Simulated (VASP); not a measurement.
# Cl (P6_3/mmc) in VASP: further runs

Cl is run at these levels: PBE; tasks: single point, relaxation of cell and atoms.

Everything below comes from runs of VASP 6.6.1. Logs are shortened: lines on timing, memory, paths and dates and some standing lists are left out, and cuts for length are marked.

**1. The cell of the first run**

Symmetry: P6_3/mmc, No. 194, hexagonal system. The conventional cell has a = 2.780 Å, b = 2.780 Å, c = 8.800 Å, α = 90.00°, β = 90.00°, γ = 120.00°. Cl (site symmetry -6m2) has 6 Cl at 2.78 Å within 3.7 Å.

**2. Single point, PBE**

File INCAR:

```
SYSTEM = Cl
PREC = Accurate ; ENCUT = 520
EDIFF = 1E-7 ; ISMEAR = -1
SIGMA = 0.02 ; LREAL = .False.
LASPH = .True. ; NELM = 80
ALGO = Normal ; ISIF = 2
LWAVE = .False. ; LCHARG = .False.
GGA = PE ; NBANDS = 14
```

File KPOINTS:

```
Automatic mesh
0
Gamma
  16 16 9
  0 0 0
```

File POSCAR:

```
Cl
1.0
    2.7800765284      0.0000000000      0.0000000000
   -1.3900382642      2.4076168980      0.0000000000
    0.0000000000      0.0000000000      8.8000087491
Cl
2
Direct
    0.3333333333      0.6666666667      0.2500000000
    0.6666666667      0.3333333333      0.7500000000
```

Potentials or basis: VASP PAW PBE potentials, release 64 (Cl).

Command:

```console
cat potpaw_PBE.64/Cl/POTCAR > POTCAR
mpirun -np 1 vasp_std > vasp.out
```

OUTCAR:

```text
SYSTEM = Cl
   PREC = Accurate
   ENCUT = 520
   EDIFF = 1E-7
   ISMEAR = -1
   LREAL = .False.
   LASPH = .True.
   NELM = 80
   ISIF = 2
   GGA = PE

 ion  position               nearest neighbor table
   1  0.333  0.667  0.250-
   2  0.667  0.333  0.750-

  LATTYP: Found a hexagonal cell.
 ALAT       =     2.7800765284
 C/A-ratio  =     3.1653836357

  Lattice vectors:

 A1 = (   2.7800765284,   0.0000000000,   0.0000000000)
 A2 = (  -1.3900382642,   2.4076168980,   0.0000000000)
 A3 = (   0.0000000000,   0.0000000000,   8.8000087491)

Analysis of symmetry for initial positions (statically):
=====================================================================
 Subroutine PRICEL returns:
 Original cell was already a primitive cell.

 Routine SETGRP: Setting up the symmetry group for a
 hexagonal supercell.

 Subroutine GETGRP returns: Found 24 space group operations
 (whereof 12 operations were pure point group operations)
 out of a pool of 24 trial point group operations.

The static configuration has the point symmetry D_3d.
 The point group associated with its full space group is D_6h.

Analysis of symmetry for dynamics (positions and initial velocities):
=====================================================================
 Subroutine PRICEL returns:
 Original cell was already a primitive cell.

 Routine SETGRP: Setting up the symmetry group for a
 hexagonal supercell.

 Subroutine GETGRP returns: Found 24 space group operations
 (whereof 12 operations were pure point group operations)
 out of a pool of 24 trial point group operations.

The dynamic configuration has the point symmetry D_3d.
 The point group associated with its full space group is D_6h.

 Subroutine INISYM returns: Found 24 space group operations
 (whereof 12 operations are pure point group operations),
 and found     1 'primitive' translations

----------------------------------------------------------------------------------------

                                     Primitive cell

  volume of cell :      58.9016

  direct lattice vectors                    reciprocal lattice vectors
     2.780076528  0.000000000  0.000000000     0.359702328  0.207674236  0.000000000
    -1.390038264  2.407616898  0.000000000     0.000000000  0.415348472  0.000000000
     0.000000000  0.000000000  8.800008749     0.000000000  0.000000000  0.113636251

  length of vectors
     2.780076528  2.780076528  8.800008749     0.415348472  0.415348472  0.113636251

[... 85 lines left out ...]
   NFREE  =      0    steps in history (QN), initial steepest desc. (CG)
   ISIF   =      2    stress and relaxation
   ISYM   =      2    0-nonsym 1-usesym 2-fastsym
   POTIM  = 0.5000    time-step for ionic-motion
   TEBEG  =    0.0;   TEEND  =   0.0 temperature during run
   PSTRESS=    0.0 pullay stress
   NELECT =      14.0000    total number of electrons
   NUPDOWN=      -1.0000    fix difference up-down
   EMIN   =  10.00;   EMAX   =-10.00  energy-range for DOS
   EFERMI =   0.00;   METHOD = LEGACY
   ISMEAR =    -1;   SIGMA  =   0.02  broadening in eV -4-tet -1-fermi 0-gaus
   EFERMI_NEDOS =   21; number of points for ismear=-14 and -15
   IALGO  =     38    algorithm
   IMIX   =      4    mixing-type and parameters
     AMIX     =   0.40;   BMIX     =  1.00
     AMIX_MAG =   1.60;   BMIX_MAG =  1.00
  volume/ion in A,a.u.               =      29.45       198.74
  Fermi-wavevector in a.u.,A,eV,Ry     =   1.014087  1.916346 13.991849  1.028372
  Thomas-Fermi vector in A             =   2.147294
   LORBIT       =      0    0 simple, 1 ext, 2 COOP (PROOUT), +10 PAW based schemes
   GGA     = PE    functional components
   LHFCALC =     F    Hartree Fock is set to
   AEXX    =    0.0000 exact exchange contribution
   IVDW    =     0    specifies the selected vdW correction
   LEPSILON=     F    determine dielectric tensor
   LRPA    =     F    only Hartree local field effects (RPA)
 non-spin polarized calculation
  energy-cutoff  :      520.00
  volume of cell :       58.90
 maximum number of plane-waves:      1608
 NGX is ok and might be reduce to    24
   NGX = 11   NGY = 11   NGZ = 33

 number of electron      14.0000002 magnetization

 Free energy of the ion-electron system (eV)
  ---------------------------------------------------
  ext. energy  EPLUGINS =         0.00000000
  ---------------------------------------------------
  free energy    TOTEN  =        -2.41266916 eV

  energy without entropy =       -2.40814585  energy(sigma->0) =       -2.41040750

 E-fermi :  -0.5792     XC(G=0):  -7.5790

 val. band max:       -0.6132814571   @ k =   0.5000   0.0000   0.0000
 cond. band min:      -0.5751069308   @ k =   0.4375   0.0000   0.0000
 fundamental gap:      0.0381745264
 Fermi energy:        -0.5791513768

 k-point     1 :       0.0000    0.0000    0.0000
  band No.  band energies     occupation
      1     -16.4532      2.00000
      2     -16.4242      2.00000
      3      -3.9872      2.00000
      4      -3.4639      2.00000
      5       0.9901      0.00000
      6       0.9901      0.00000
      7       0.9934      0.00000
      8       0.9934      0.00000
      9       5.3876      0.00000
     10       8.6484      0.00000
     11      11.8236      0.00000
     12      12.2137      0.00000
     13      12.2358      0.00000
     14      14.4875      0.00000
[... 377 lines left out ...]
      1     -14.4857      2.00000
      2     -14.4687      2.00000
      3      -4.3847      2.00000
      4      -4.3732      2.00000
      5      -2.1246      2.00000
      6      -1.8642      2.00000
      7      -1.8447      2.00000
      8      -1.8322      2.00000
      9       8.7888      0.00000
     10       8.9925      0.00000
     11      10.3853      0.00000
     12      12.4428      0.00000
     13      12.5581      0.00000
     14      13.6201      0.00000

 [... further k-points ...]
[... 5 lines left out ...]
  --------------------------------------------------------------------------------------
  -------------------------------------------------------------------------------------
  Total       -0.0335828     -0.0335828     -0.0164865      0.0000000      0.0000000      0.0000000
  in kB       -0.9134821     -0.9134821     -0.4484469      0.0000000      0.0000000      0.0000000
  external PRESSURE =      -0.7584704 kB  Pullay stress =       0.0000000 kB

 VOLUME and BASIS-vectors are now :
 -----------------------------------------------------------------------------
  energy-cutoff  :      520.00
  volume of cell :       58.90
      direct lattice vectors                 reciprocal lattice vectors
     2.780076528  0.000000000  0.000000000     0.359702328  0.207674236  0.000000000
    -1.390038264  2.407616898  0.000000000     0.000000000  0.415348472  0.000000000
     0.000000000  0.000000000  8.800008749     0.000000000  0.000000000  0.113636251

 POSITION                                       TOTAL-FORCE (eV/Angst)
 -----------------------------------------------------------------------------------
     -0.00000      1.60508      2.20000         0.000000     -0.000000      0.000000
      1.39004      0.80254      6.60001        -0.000000      0.000000      0.000000
 -----------------------------------------------------------------------------------
    total drift:                               -0.000000      0.000000      0.000000

  FREE ENERGIE OF THE ION-ELECTRON SYSTEM (eV)
  ---------------------------------------------------
  free  energy   TOTEN  =        -2.4126691619 eV

  energy  without entropy=       -2.4081458468  energy(sigma->0) =       -2.41040750
```

OSZICAR:

```text
N       E                     dE             d eps       ncg     rms          rms(c)
DAV:   1     0.877790415261E+02    0.87779E+02   -0.60385E+03  4200   0.840E+02
DAV:   2     0.311804918830E+01   -0.84661E+02   -0.79620E+02  6156   0.163E+02
DAV:   3    -0.245010272429E+01   -0.55682E+01   -0.54268E+01  5520   0.469E+01
DAV:   4    -0.251758213525E+01   -0.67479E-01   -0.67444E-01  5294   0.623E+00
DAV:   5    -0.251890234159E+01   -0.13202E-02   -0.13201E-02  5562   0.885E-01    0.734E+00
DAV:   6    -0.244372745969E+01    0.75175E-01   -0.43051E-02  5130   0.128E+00    0.453E+00
DAV:   7    -0.241334108376E+01    0.30386E-01   -0.94627E-02  5154   0.191E+00    0.249E-01
DAV:   8    -0.241265934470E+01    0.68174E-03   -0.53900E-03  4878   0.458E-01    0.264E-02
DAV:   9    -0.241266577362E+01   -0.64289E-05   -0.67149E-05  5778   0.566E-02    0.138E-02
DAV:  10    -0.241266893802E+01   -0.31644E-05   -0.17085E-05  5066   0.292E-02    0.734E-03
DAV:  11    -0.241266915344E+01   -0.21541E-06   -0.80824E-07  5724   0.649E-03    0.206E-03
DAV:  12    -0.241266916187E+01   -0.84301E-08   -0.30394E-07  5052   0.412E-03
   1 F= -.24126692E+01 E0= -.24104075E+01  d E =-.452332E-02
```

stdout:

```text
POSCAR found type information on POSCAR Cl
 POSCAR found :  1 types and       2 ions
 scaLAPACK will be used
 LDA part: xc-table for (Slater+PW92), standard interpolation
 POSCAR, INCAR and KPOINTS ok, starting setup
 FFT: planning ... GRIDC
 FFT: planning ... GRID_SOFT
 FFT: planning ... GRID
 WAVECAR not read
 entering main loop
```

Wall time 55 s (1 thread of Intel Xeon Platinum 8488C (Sapphire Rapids), shared host); peak memory 0.23 GiB.

Results:

```
Free energy            : -2.4127 eV
Pressure               : -0.1 GPa
Band gap on the k mesh : zero (band 7 reaches 0.99 eV, above the bottom of band 8 at -1.84 eV)
```

Caveat: this functional lacks dispersion, which binds the layers, so the pressure and a relaxed spacing across them are unreliable.

**3. Relaxation of cell and atoms, PBE**

This run uses another cell than the first one, of 22.31 Å³/atom, 0.758 times its volume.

File INCAR:

```
SYSTEM = Cl
PREC = Accurate ; ENCUT = 600
EDIFF = 1E-7 ; ISMEAR = -1
SIGMA = 0.02 ; LREAL = .FALSE.
LASPH = .TRUE. ; NELM = 80
ALGO = Normal ; ISIF = 3
LWAVE = .FALSE. ; LCHARG = .FALSE.
GGA = PE ; IBRION = 2
NSW = 80 ; EDIFFG = -0.02
```

File KPOINTS:

```
Automatic mesh
0
G
  16 16 9
  0 0 0
```

File POSCAR:

```
Cl
1.0
    3.1600000000      0.0000000000      0.0000000000
   -1.5800000000      2.7366402760      0.0000000000
    0.0000000000      0.0000000000      5.1602800000
Cl
2
Direct
    0.3333333333      0.6666666667      0.2500000000
    0.6666666667      0.3333333333      0.7500000000
```

Potentials or basis: VASP PAW PBE potentials, release 64 (Cl).

Command:

```console
cat potpaw_PBE.64/Cl/POTCAR > POTCAR
mpirun -np 1 vasp_std > vasp.out
```

Run time: 14 min. Hardware: 1 thread of Intel Xeon Platinum 8488C (Sapphire Rapids), shared host; peak memory 0.23 GiB.

Results (log left out):

| Quantity | Value |
| --- | --- |
| Free energy | -2.3928 eV |
| Relaxed volume | 25.94 Å³/atom |
| Relaxed cell | a = 2.780 Å, b = 2.780 Å, c = 7.754 Å, α = 90.00°, β = 90.00°, γ = 120.00° |
| Space group after relaxing (to 0.05 Å) | P6_3/mmc (No. 194) |
| Energy gained by relaxing | 307.7 meV/atom |
| Ionic steps | 27 |
| Pressure after relaxing | 0.0 GPa |
| Band gap on the k mesh | zero (band 7 reaches 1.90 eV, above the bottom of band 8 at -0.93 eV) |

The path:
```csv
step,energy change (eV),largest force (eV/Å),pressure (GPa),volume (Å³)
1,0.0000,0.0000,-1.05,44.62
2,-0.0048,0.0000,-0.50,43.69
3,-0.0063,0.0000,0.04,42.87
4,-0.0082,0.0000,0.11,42.75
5,-0.0199,0.0000,0.33,42.39
6,-0.0574,0.0000,0.88,41.63
7,-0.1744,0.0000,2.61,39.97
8,-0.2396,0.0000,13.03,36.16
9,-0.3168,0.0000,5.91,38.15
10,-0.2944,0.0000,10.48,36.75
11,-0.3231,0.0000,7.96,37.45
12,-0.3206,0.0000,8.38,37.32
13,-0.3331,0.0000,7.97,37.55
14,-0.3672,0.0000,6.78,38.26
15,-0.4225,0.0000,4.68,39.69
16,-0.4873,0.0000,1.39,42.66
17,-0.4810,0.0000,-2.51,49.03
18,-0.5028,0.0000,-0.95,45.81
19,-0.5252,0.0000,-0.83,46.13
20,-0.5746,0.0000,-0.24,47.02
21,-0.6032,0.0000,1.59,48.57
22,-0.6046,0.0000,1.30,48.38
23,-0.6124,0.0000,0.55,49.93
24,-0.6148,0.0000,-0.24,51.83
25,-0.6149,0.0000,-0.13,51.54
26,-0.6153,0.0000,-0.08,51.73
27,-0.6154,0.0000,-0.03,51.89
```

Final structure:
```
CELL_PARAMETERS angstrom
2.77974 0.00000 0.00000
-1.38987 2.40733 0.00000
0.00000 0.00000 7.75384
ATOMIC_POSITIONS crystal
Cl 0.33333 0.66667 0.25000
Cl 0.66667 0.33333 0.75000
```

Levels at points of the mesh, in eV from the Fermi level:
```tsv
k point	band 3	band 4	band 5	band 6	band 7	band 8	band 9	band 10	band 11
(0.00, 0.00, 0.00)	-3.68	-2.57	1.57	1.57	1.58	1.58	6.37	10.83	12.73
(0.50, 0.00, 0.00)	-5.35	-5.29	-1.23	-0.95	-0.06	-0.02	8.41	9.89	9.97
```

Caveat: the volume moved by over 15 % at a fixed basis, so the end points are rough; this functional lacks dispersion, which binds the layers, so the pressure and a relaxed spacing across them are unreliable.
